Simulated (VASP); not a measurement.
Al₂BiAs (ordered alloy on zincblende lattice): a LDA single-point calculation in VASP

INCAR

```
LWAVE = .FALSE.
LREAL = .FALSE.
ISMEAR = -1
ENCUT = 520
GGA = CA
EDIFF = 1E-7
IBRION = -1
LCHARG = .FALSE.
NSW = 0
PREC = Accurate
LASPH = .TRUE.
ISIF = 2
NBANDS = 21
NELM = 120
SIGMA = 0.02
```

KPOINTS

```
KPOINTS created by Atomic Simulation Environment
0
Gamma
8 8 8
0 0 0
```

KPOINTS_OPT

```
special points
10
Reciprocal
0.0000000000 0.0000000000 0.0000000000 1
0.5000000000 0.0000000000 0.0000000000 1
0.5000000000 0.1873470996 -0.1873470996 1
0.8126529004 0.5000000000 0.1873470996 1
0.5000000000 0.5000000000 0.5000000000 1
0.3436735498 0.0000000000 -0.3436735498 1
0.6563264502 0.3436735498 0.0000000000 1
0.5000000000 0.5000000000 0.0000000000 1
0.6563264502 0.6563264502 0.1873470996 1
0.0500000000 0.0500000000 0.0500000000 1
```

POSCAR

```
As Bi Al
 1.0000000000000000
     2.1258430807326771    1.2273560748994070    6.9685935392196576
    -2.1258430807326771    1.2273560748994070    6.9685935392196576
     0.0000000000000000   -2.4547121498483375    6.9685935392109357
 As  Bi  Al
   1   1   2
Cartesian
 -0.0000000000000000  0.0000000000000217 -0.0091395550733999
  0.0000000000000001 -0.0000000000248136 10.4746717994178802
  0.0000000000000000 -0.0000000000312895 13.2085048615601064
  0.0000000000000000 -0.0000000000058232  2.4581886640676478
```

VASP ran with the recommended LDA PAW datasets (26 valence electrons in the cell).

Command

```
mpirun -np 1 vasp_std
```

From OUTCAR

```
k-points           NKPTS =     65   k-points in BZ     NKDIM =     65   number of bands    NBANDS=     21

   NELECT =      26.0000    total number of electrons

   dimension x,y,z NGX =    56 NGY =   56 NGZ =   56
   dimension x,y,z NGXF=   112 NGYF=  112 NGZF=  112

  energy-cutoff  :      520.00
  volume of cell :      109.09
      direct lattice vectors                 reciprocal lattice vectors
     2.125843081  1.227356075  6.968593539     0.235200803  0.135793247  0.047833660
    -2.125843081  1.227356075  6.968593539    -0.235200803  0.135793247  0.047833660
     0.000000000 -2.454712150  6.968593539     0.000000000 -0.271586494  0.047833660

 k-points in reciprocal lattice and weights: KPOINTS created by Atomic Simulation Env
   0.00000000  0.00000000  0.00000000       0.002
   0.12500000 -0.00000000  0.00000000       0.012
   0.25000000 -0.00000000  0.00000000       0.012
   0.37500000 -0.00000000  0.00000000       0.012
   0.50000000 -0.00000000  0.00000000       0.006
   0.12500000  0.12500000  0.00000000       0.012
   0.25000000  0.12500000  0.00000000       0.023
   0.37500000  0.12500000  0.00000000       0.023
   ...

 E-fermi :   4.7282

 k-point     1 :       0.0000    0.0000    0.0000
  band No.  band energies     occupation
      1     -17.5507      2.00000
      2     -17.5384      2.00000
      3     -17.5384      2.00000
      4     -17.4914      2.00000
      5     -17.4914      2.00000
      6      -7.6388      2.00000
      7      -6.4808      2.00000
      8      -1.3436      2.00000
      9       2.8345      2.00000
     10       2.8345      2.00000
     11       4.0510      2.00000
     12       4.3545      2.00000
     13       4.7254      1.07135
     14       4.7254      1.07135
     15       5.7456      0.00000
     16       7.5696      0.00000
     17       7.5696      0.00000
     18       7.7904      0.00000
     19       8.3539      0.00000
     20       8.3539      0.00000
     21      10.6000      0.00000

 k-point     2 :       0.1250   -0.0000    0.0000
  band No.  band energies     occupation
      1     -17.5490      2.00000
      2     -17.5392      2.00000
      3     -17.5368      2.00000
      4     -17.4920      2.00000
      5     -17.4898      2.00000
      6      -7.5201      2.00000
      7      -6.4082      2.00000
      8      -1.2358      2.00000
      9       1.8372      2.00000
     10       2.6695      2.00000
     11       3.1562      2.00000
     12       3.8262      2.00000
     13       4.3763      2.00000
     14       5.4591      0.00000
     15       6.7021      0.00000
     16       7.3861      0.00000
     17       7.9244      0.00000
     18       8.0259      0.00000
     19       8.5526      0.00000
     20       8.8411      0.00000
     21      11.2388      0.00000

 k-point     3 :       0.2500   -0.0000    0.0000
  band No.  band energies     occupation
      1     -17.5475      2.00000
      2     -17.5390      2.00000
      3     -17.5337      2.00000
      4     -17.4933      2.00000
      5     -17.4852      2.00000
      6      -7.1883      2.00000
      7      -6.2335      2.00000
      8      -1.0172      2.00000
      9       0.6305      2.00000
     10       1.5373      2.00000
     11       2.3367      2.00000
     12       3.1854      2.00000
     13       3.7655      2.00000
     14       6.0179      0.00000
     15       6.9743      0.00000
     16       7.3356      0.00000
     17       8.6644      0.00000
     18       8.9709      0.00000
     19       9.4875      0.00000
     20       9.9112      0.00000
     21      10.6919      0.00000

 k-point     4 :       0.3750   -0.0000    0.0000
  band No.  band energies     occupation
      1     -17.5492      2.00000
      2     -17.5360      2.00000
      3     -17.5313      2.00000
      4     -17.4942      2.00000
      5     -17.4797      2.00000
      6      -6.7360      2.00000
      7      -6.0992      2.00000
      8      -1.0677      2.00000
      9      -0.1977      2.00000
     10       0.8562      2.00000
     11       2.0653      2.00000
     12       2.3260      2.00000
     13       3.3077      2.00000
     14       5.8168      0.00000
     15       6.8076      0.00000
     16       7.8464      0.00000
     17       8.9820      0.00000
     18       9.5320      0.00000
     19       9.7302      0.00000
     20      10.2810      0.00000
     21      10.6252      0.00000

 k-point     5 :       0.5000   -0.0000    0.0000
  band No.  band energies     occupation
      1     -17.5503      2.00000
      2     -17.5346      2.00000
      3     -17.5306      2.00000
      4     -17.4943      2.00000
      5     -17.4772      2.00000
      6      -6.4358      2.00000
      7      -6.1275      2.00000
      8      -1.1557      2.00000
      9      -0.6947      2.00000
     10       1.2669      2.00000
     11       1.5912      2.00000
     12       1.9656      2.00000
     13       3.1436      2.00000
     14       5.7142      0.00000
     15       6.6911      0.00000
     16       8.3827      0.00000
     17       8.6154      0.00000
     18       9.3884      0.00000
     19       9.7537      0.00000
     20      10.0973      0.00000
     21      10.4295      0.00000

 k-point     6 :       0.1250    0.1250    0.0000
  band No.  band energies     occupation
      1     -17.5490      2.00000
      2     -17.5392      2.00000
      3     -17.5368      2.00000
      4     -17.4920      2.00000
      5     -17.4898      2.00000
      6      -7.5101      2.00000
      7      -6.4270      2.00000
      8      -1.1953      2.00000
      9       1.8356      2.00000
     10       2.6361      2.00000
     11       3.0177      2.00000
     12       3.9572      2.00000
     13       4.4721      1.99999
     14       5.3569      0.00000
     15       6.5428      0.00000
     16       7.6487      0.00000
     17       7.8691      0.00000
     18       8.0691      0.00000
     19       8.4988      0.00000
     20       8.8934      0.00000
     21      10.9581      0.00000

 k-point     7 :       0.2500    0.1250    0.0000
  band No.  band energies     occupation
      1     -17.5467      2.00000
      2     -17.5404      2.00000
      3     -17.5343      2.00000
      4     -17.4928      2.00000
      5     -17.4869      2.00000
      6      -7.2762      2.00000
      7      -6.3143      2.00000
      8      -1.0087      2.00000
      9       0.9417      2.00000
     10       1.8910      2.00000
     11       2.3248      2.00000
     12       3.3614      2.00000
     13       3.9071      2.00000
     14       6.2201      0.00000
     15       7.0407      0.00000
     16       7.5144      0.00000
     17       7.9411      0.00000
     18       8.6993      0.00000
     19       9.0802      0.00000
     20       9.7942      0.00000
     21      10.3459      0.00000

 k-point     8 :       0.3750    0.1250    0.0000
  band No.  band energies     occupation
      1     -17.5462      2.00000
      2     -17.5389      2.00000
      3     -17.5321      2.00000
      4     -17.4933      2.00000
      5     -17.4825      2.00000
      6      -6.8746      2.00000
      7      -6.1528      2.00000
      8      -0.9565      2.00000
      9       0.1321      2.00000
     10       1.0173      2.00000
     11       1.8286      2.00000
     12       2.5485      2.00000
     13       3.2779      2.00000
     14       6.6753      0.00000
     15       7.1837      0.00000
     16       7.7517      0.00000
     17       8.5204      0.00000
     18       8.9203      0.00000
     19       9.2094      0.00000
     20      10.0100      0.00000
     21      10.8437      0.00000

 k-point     9 :       0.5000    0.1250    0.0000
  band No.  band energies     occupation
      1     -17.5477      2.00000
      2     -17.5354      2.00000
      3     -17.5316      2.00000
      4     -17.4931      2.00000
      5     -17.4792      2.00000
      6      -6.4691      2.00000
      7      -6.0941      2.00000
      8      -1.1323      2.00000
      9      -0.5397      2.00000
     10       1.0537      2.00000
     11       1.4458      2.00000
     12       2.1078      2.00000
     13       2.7696      2.00000
     14       6.4818      0.00000
     15       7.5006      0.00000
     16       7.8218      0.00000
     17       8.2742      0.00000
     18       8.8585      0.00000
     19       9.7078      0.00000
     20      10.6132      0.00000
     21      11.2019      0.00000

 ...

  Total       -1.0227573     -1.0227573     -0.9723754      0.0000000     -0.0000000      0.0000000
  in kB      -15.0205220    -15.0205220    -14.2805983      0.0000000     -0.0000000      0.0000000
  external PRESSURE =     -14.7738808 kB  Pullay stress =       0.0000000 kB

 POSITION                                       TOTAL-FORCE (eV/Angst)
 -----------------------------------------------------------------------------------
      0.00000     -0.00000     20.89664         0.000000      0.000000     -0.000043
      0.00000     -0.00000     10.47467         0.000000      0.000000     -0.005510
      0.00000     -0.00000     13.20850         0.000000     -0.000000      0.004732
      0.00000     -0.00000      2.45819         0.000000     -0.000000      0.000821
 -----------------------------------------------------------------------------------
    total drift:                               -0.000000     -0.000000     -0.000315

  FREE ENERGIE OF THE ION-ELECTRON SYSTEM (eV)
  ---------------------------------------------------
  free  energy   TOTEN  =       -18.8269999737 eV

  energy  without entropy=      -18.8266943093  energy(sigma->0) =      -18.82684714
```

| Item | Value |
| --- | --- |
| gap between bands v and c | -0.01 eV (bands overlap: a metal) |
| least direct gap | 0.00 eV |
| pressure | -1.5 GPa |

Band v is the last that the valence electrons fill when counted band by band, and c is the next.

The run took about 2.9 min on one core of a shared host (Intel Xeon 6975P-C) and held 0.47 GiB at most.
